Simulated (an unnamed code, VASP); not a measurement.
# Cross-check of SnPbI2 (honeycomb SnPb sheet capped with I on both sides) between VASP and the unnamed code

Wanted: the spread between two codes on one cell, functional and k mesh. Of the first pair: The structure shown is the end of the unnamed-code relaxation below.

Method: plane waves, with VASP 6.6.1 beside it; PBE, in the unnamed code.

## (1) Starting point

The cell holds 4 atoms: 1 Sn, 1 Pb and 2 I. Its edges and angles: a = 5.138 Å, b = 5.138 Å, c = 19.230 Å, α = 90.0°, β = 90.0°, γ = 120.0°. As first built, before any earlier steps moved the atoms or strained the cell (in the runner's words): own sheet built from covalent radii; start for a relaxation. Vacuum lies along c.

## (2) the unnamed code: relaxation, PBE

The unnamed code runs on its default PAW (the set named soft_2) files.

This run makes the geometry at which the two programs are then compared.

File input.yaml:

```yaml
crystal:
  lattice:
    - [5.1495713334, 0.0, 0.0]
    - [-2.5747856667, 4.4596595934, 0.0]
    - [0.0, 0.0, 19.23]
  atoms:
    - { symbol: Sn, position: [0.3333333333, 0.6666666667, 0.5179926433] }
    - { symbol: Pb, position: [0.6666666667, 0.3333333333, 0.4840845078] }
    - { symbol: I, position: [0.3333333333, 0.6666666667, 0.6610616453] }
    - { symbol: I, position: [0.6666666667, 0.3333333333, 0.3368611937] }
kpoints:
  mp_grid: { grid: [6, 6, 1] }
scf:
  occupations: { method: fermi_dirac, width: 0.05 }
  max_iter: 100
hamiltonian:
  xc: pbe
relax:
  adjacent_minimum: "off"
  f_tol: 0.01
  max_steps: 60
  cell: { fix: [c, alpha, beta] }
```

Run with:

```bash
dft run input.yaml --threads 4 --pin off --max-ram 10240MiB --backend cpu --events-out ev --progress --plain --runs-dir out
```

Numbers of over 12 decimals in the logs are rounded to 6 here.

Log:

```text
Engine: dft, aarch64-unknown-linux-gnu
Pseudopotentials: kind: paw
Pseudopotential: Sn, paw, valence charge 14, recommended cutoff 420 eV (normal), Sn.paw
Pseudopotential: Pb, paw, valence charge 14, recommended cutoff 420 eV (normal), Pb.paw
Pseudopotential: I, paw, valence charge 17, recommended cutoff 420 eV (normal), I.paw
Functional definition: PBE
  parameter kappa = 0.804
  parameter beta = 0.066725
  exchange = pbe_x(kappa = kappa, mu = beta*pi^2/3)
  correlation = pbe_c(beta = beta)
Crystal: 4 atoms, lattice volume = 441.623 Å³
Basis set: ecut = 420 eV, 8723 PW (Γ), exchange–correlation on 72×72×270 points (8 copies of the dense FFT grid, shifted against one another)
Bands: 38, of which v1, the nominal top of the filled ones, is band 31 counted from 1 (30 counted from 0)
Symmetry: 6 space group operations
Space group: P3m1 (ITA 156), of the structure as read, at distance tolerance 7.6e-5 Å
k-points: 7 of 36 (time reversal used)
Non-local potential: Sn, projectors of the file, l = 0: 2, l = 1: 2, l = 2: 2, l = 3: 2
Non-local potential: Pb, projectors of the file, l = 0: 2, l = 1: 2, l = 2: 2, l = 3: 2
Non-local potential: I, projectors of the file, l = 0: 2, l = 1: 2, l = 2: 2, l = 3: 2
PAW form: soft (Blöchl's): semilocal exchange-correlation on the pseudo side does not see the compensation charge
PAW one-centre angular grid: Sn, 590 points (default); XC on 64 Gauss nodes
PAW one-centre angular grid: Pb, 590 points (default); XC on 64 Gauss nodes
PAW one-centre angular grid: I, 590 points (default); XC on 64 Gauss nodes
Initial density: superposition of atomic densities (neutral atoms: chi_scale 0, normalization atom), corrected by the library's trained network
Initial wavefunctions: pseudopotential atomic-orbital guess
Functional: x = pbe(κ = 0.804, μ = 0.219515), c = pbe(β = 0.066725)
SCF iter   1: F=—  HF=-32957.155161 eV  |F-HF|=—  |Δ(HF+E_count)|=         —  Δρ=1.82e-3  dr2=8.85e-2  ethr=1.77e-3  ⟨swp⟩=10.3  Hψ=1427  notcnv=0  defer=1
preconditioner: auto → LDOS  [insulator: Δε(μ)=0.405 eV  Ē_g=8.431 eV  σ=0.050 eV  W_gap=0.57  n_scr=66 (ndim 8)  ℏωp=8.3 eV  f_vac=0.571  D(μ)=0.71/eV (n_scr^D=2)  ε∞_Penn≈2.0  β→1.0]
SCF iter   2: F=—  HF=-32957.174818 eV  |F-HF|=—  |Δ(HF+E_count)|=   1.97e-2  Δρ=3.08e-3  dr2=1.60e-1  ethr=1.43e-4  ⟨swp⟩=4.1  Hψ=646  notcnv=0  defer=13
SCF iter   3: F=—  HF=-32957.137239 eV  |F-HF|=—  |Δ(HF+E_count)|=   3.76e-2  Δρ=6.61e-4  dr2=3.23e-3  ethr=1.43e-4  ⟨swp⟩=3.6  Hψ=543  notcnv=0  defer=13
SCF iter   4: F=—  HF=-32957.136263 eV  |F-HF|=—  |Δ(HF+E_count)|=   9.76e-4  Δρ=7.57e-5  dr2=6.13e-5  ethr=5.20e-6  ⟨swp⟩=2.0  Hψ=475  notcnv=0  defer=13
SCF iter   5: F=—  HF=-32957.136251 eV  |F-HF|=—  |Δ(HF+E_count)|=   1.12e-5  Δρ=3.44e-5  dr2=8.47e-6  ethr=9.88e-8  ⟨swp⟩=2.0  Hψ=484  notcnv=0  defer=13
SCF iter   6: F=—  HF=-32957.136249 eV  |F-HF|=—  |Δ(HF+E_count)|=   2.28e-6  Δρ=6.41e-6  dr2=2.62e-7  ethr=1.37e-8  ⟨swp⟩=2.0  Hψ=402  notcnv=0  defer=13
SCF iter   7: F=-32957.136249 eV  HF=-32957.136249 eV  |F-HF|=3.54e-8  |Δ(HF+E_count)|=   1.19e-7  Δρ=2.94e-6  dr2=9.04e-8  ethr=1.61e-10  ⟨swp⟩=5.7  Hψ=1073  notcnv=0
SCF 1 converged in 7 iterations: F = -32957.136249 eV  dr2 = 9.04e-8
  greatest PAW one-centre occupation: 0.999 electrons in one spin orbital (limit 2), on the I atom at site 3 (counted from 0), in its partial waves of l = 2
relax step   1: F+E_penalty+E_count = -32957.13624924 eV  Δ(F+E_penalty+E_count) = +0.000e0 eV  max|allowed force component| = 4.096e-2 eV/Å  Δτ_max = 0.0000 Å  P = -0.022 GPa  Ω = 441.623 Å³  fix = [c, alpha, beta]  reactions: c -0.020 GPa  (7 SCF iters, dr2 threshold 1.00e-7 eV, accepted)
[...]
relax step   2: F+E_penalty+E_count = -32957.13639941 eV  Δ(F+E_penalty+E_count) = -1.502e-4 eV  max|allowed force component| = 2.135e-2 eV/Å  Δτ_max = 0.0208 Å  P = -0.043 GPa  Ω = 440.282 Å³  energy of the carried Pulay correction = +5.599e-5 eV  fix = [c, alpha, beta]  reactions: c -0.052 GPa  (6 SCF iters, dr2 threshold 1.05e-7 eV, accepted)
[...]
relax step   3: F+E_penalty+E_count = -32957.13681257 eV  Δ(F+E_penalty+E_count) = -4.132e-4 eV  max|allowed force component| = 1.690e-2 eV/Å  Δτ_max = 0.0116 Å  P = -0.007 GPa  Ω = 440.132 Å³  energy of the carried Pulay correction = +6.230e-5 eV  fix = [c, alpha, beta]  reactions: c +0.024 GPa  (5 SCF iters, dr2 threshold 2.85e-8 eV, accepted)
[...]
relax step   4: F+E_penalty+E_count = -32957.13691798 eV  Δ(F+E_penalty+E_count) = -1.054e-4 eV  max|allowed force component| = 5.059e-3 eV/Å  Δτ_max = 0.0009 Å  P = -0.007 GPa  Ω = 439.593 Å³  energy of the carried Pulay correction = +8.485e-5 eV  fix = [c, alpha, beta]  reactions: c +0.007 GPa  (4 SCF iters, dr2 threshold 1.79e-8 eV, accepted)
[...]
relax step   5: F+E_penalty+E_count = -32957.13684409 eV  Δ(F+E_penalty+E_count) = +7.389e-5 eV  max|allowed force component| = 5.046e-3 eV/Å  Δτ_max = 0.0000 Å  P = -0.007 GPa  Ω = 439.593 Å³  fix = [c, alpha, beta]  reactions: c +0.007 GPa  stress off target by 1.48e-2 GPa on what of the cell is left free  SCF on the basis re-selected at this cell (its energy is not comparable with the rows above)  (6 SCF iters)
basis re-selected at this cell: Δ(F+E_penalty+E_count) = +7.389e-5 eV, ΔP = -0.000 GPa vs the last step (what re-selecting the basis moved, of the pressure what is left beyond the Pulay correction that the steps carried, after the strain that the cell walked since its last selection, with what the two solves' SCF thresholds leave and, on support functions, any second-order correction that the steps lacked; it is no m [...]
SCF converged after 6 iterations
Free energy (F): -32957.136844 eV
Harris-Foulkes:  -32957.136844 eV  (|F-HF|=1.46e-11)
Internal energy: -32957.131241 eV  (E = F + TS)
E sigma→0 (E₀):  -32957.134043 eV
Entropy (-TS):   -0.005603 eV (-1.401 meV/atom)
Fermi energy:    -1.373484 eV
--- Per-component energies (eV) ---
  E_band       = -1453.474958
  E_kinetic    = 850.569393
  E_local      = -23762.791745  (includes V_loc(G=0)·N_el)
  E_nonlocal   = 135.836467
  E_hartree    = 11664.693686
  E_xc         = -855.916167
  E_vxc        = -480.826566  (∫ρ·V_xc dr)
  E_paw        = -24175.970198  (= ΣΔE_a)
  E_vpaw       = -1525.649902  (= ΣTr[D̂ρ^β])
  E_aug_tail   = 0.000013  (compensation charges beyond the density's cutoff)
  E_ewald      = 3186.447311
  E_smearing   = -0.005603  (= −TS)
  E_closure    = 0.000000  (closes the sum)
  Σ components = -32957.136844   (vs F -32957.136844, Δ=0.00e0)
--- Forces (eV/Å), atoms counted from 1 ---
  atom   1  Sn     0.00000000    -0.00000000    -0.00504607
  atom   2  Pb     0.00000000     0.00000000     0.00420118
  atom   3  I     -0.00000000     0.00000000     0.00441802
  atom   4  I      0.00000000    -0.00000000    -0.00357278
  max |Σ_I F_I| component: 3.48e-7 eV/Å
--- Stress (GPa, compression-positive) ---
       -0.014803       0.000000       0.000000
        0.000000      -0.014803      -0.000000
        0.000000      -0.000000       0.007378
  P = ⅓ Tr σ = -0.0074 GPa (-0.074 kbar)
--- Relaxed structure (4 steps of the walk, 4 accepted, 1 SCFs on fresh bases) ---
  F+E_penalty+E_count = -32957.13684409 eV   max|allowed force component| = 5.046e-3 eV/Å   (the final SCF, on the basis selected at the relaxed cell)
  cell:  # Å, volume = 439.5930 Å³
    - [5.137720, 0, 0]
    - [-2.568860, 4.449396, 0]
    - [0, 0, 19.23]
  atoms:
    - { symbol: Sn, position: [0.333333, 0.666667, 0.518602] }
    - { symbol: Pb, position: [0.666667, 0.333333, 0.483462] }
    - { symbol: I, position: [0.333333, 0.666667, 0.661483] }
    - { symbol: I, position: [0.666667, 0.333333, 0.336453] }
```

Run time: 9 s. Hardware: 4 threads of Arm Neoverse V2, shared host; peak memory 0.79 GiB.

## (3) VASP: single point, PBE, cell relaxed in part, pair 1

The same cell, functional, mesh and smearing now go to VASP, with its own data sets.

Lines of VASP's logs that name or quote its potential files are left out.

File INCAR:

```
PREC = Accurate ; ENCUT = 520
EDIFF = 1E-6 ; ISMEAR = -1
SIGMA = 0.05 ; LREAL = False
LASPH = True ; NELM = 100
ALGO = Normal ; ISIF = 2
LWAVE = False ; LCHARG = False
GGA = PE ; NBANDS = 29
```

File POSCAR:

```
SnPbI2
1.0
    5.1377201830      0.0000000000      0.0000000000
   -2.5688600915      4.4493961960      0.0000000000
    0.0000000000      0.0000000000     19.2300000000
Sn Pb I
1 1 2
Direct
    0.3333333333      0.6666666667      0.5186015679
    0.6666666667      0.3333333333      0.4834619501
    0.3333333333      0.6666666667      0.6614833423
    0.6666666667      0.3333333333      0.3364531299
```

File KPOINTS:

```
regular mesh
0
Gamma
  6 6 1
```

The projector-augmented-wave data sets are Sn_d, Pb_d and I (PBE family, release 64).

Run with:

```bash
mpirun -np 1 vasp_std > vasp.out
```

Log:

```text
[banner, memory and clock lines left out]
POSCAR found type information on POSCAR SnPbI
 POSCAR found :  3 types and       4 ions
 LDA part: xc-table for (Slater+PW92), standard interpolation
 POSCAR, INCAR and KPOINTS ok, starting setup
 FFT: planning ... GRIDC
 FFT: planning ... GRID_SOFT
 FFT: planning ... GRID
 WAVECAR not read
 entering main loop
N       E                     dE             d eps       ncg     rms          rms(c)
DAV:   1     0.347627991924E+03    0.34763E+03   -0.17044E+04   446   0.116E+03
DAV:   2     0.265605561112E+02   -0.32107E+03   -0.31536E+03   498   0.284E+02
DAV:   3    -0.986660885758E+01   -0.36427E+02   -0.36178E+02   519   0.114E+02
DAV:   4    -0.114188503620E+02   -0.15522E+01   -0.15501E+01   538   0.310E+01
DAV:   5    -0.114533022559E+02   -0.34452E-01   -0.34451E-01   583   0.464E+00    0.456E+00
DAV:   6    -0.111713924740E+02    0.28191E+00   -0.34990E-01   578   0.448E+00    0.303E+00
DAV:   7    -0.111449942063E+02    0.26398E-01   -0.47453E-01   575   0.349E+00    0.772E-01
DAV:   8    -0.111410203370E+02    0.39739E-02   -0.12514E-01   462   0.207E+00    0.529E-01
DAV:   9    -0.111418192186E+02   -0.79888E-03   -0.97469E-03   456   0.438E-01    0.279E-01
DAV:  10    -0.111419106825E+02   -0.91464E-04   -0.46491E-03   490   0.314E-01    0.136E-01
DAV:  11    -0.111425613583E+02   -0.65068E-03   -0.12896E-03   471   0.203E-01    0.558E-02
DAV:  12    -0.111427836615E+02   -0.22230E-03   -0.15264E-04   511   0.563E-02    0.246E-02
DAV:  13    -0.111429579353E+02   -0.17427E-03   -0.29451E-05   400   0.242E-02    0.103E-02
DAV:  14    -0.111431457917E+02   -0.18786E-03   -0.57627E-05   464   0.362E-02    0.218E-02
DAV:  15    -0.111432233802E+02   -0.77589E-04   -0.43875E-06   460   0.136E-02    0.112E-02
DAV:  16    -0.111434032636E+02   -0.17988E-03   -0.12314E-05   419   0.168E-02    0.125E-02
DAV:  17    -0.111434193732E+02   -0.16110E-04   -0.86357E-07   396   0.610E-03    0.105E-02
DAV:  18    -0.111434580986E+02   -0.38725E-04   -0.13032E-06   374   0.552E-03    0.559E-03
DAV:  19    -0.111434606442E+02   -0.25456E-05   -0.19141E-07   407   0.232E-03    0.332E-03
DAV:  20    -0.111434616548E+02   -0.10106E-05   -0.86500E-08   320   0.171E-03    0.581E-04
DAV:  21    -0.111434621791E+02   -0.52432E-06   -0.39430E-08   349   0.117E-03
   1 F= -.11143462E+02 E0= -.11140668E+02  d E =-.558884E-02
```

(Continued in part 2 of 2.)

[Lines on the potential files, build, host, timing and source positions are cut from VASP's logs without a mark.]

[Logs are printed without paths, hosts, clocks, repeated set-up lines and the standing remarks that a program may print on its own settings, such as how far it seeks lower states.]

[Hosts, paths, dates, database ids (printed as entryN), source tags and the programs' standing remarks are cut or masked in the printed files.]

[VASP runs that did not converge can be left out without a line of their own.]
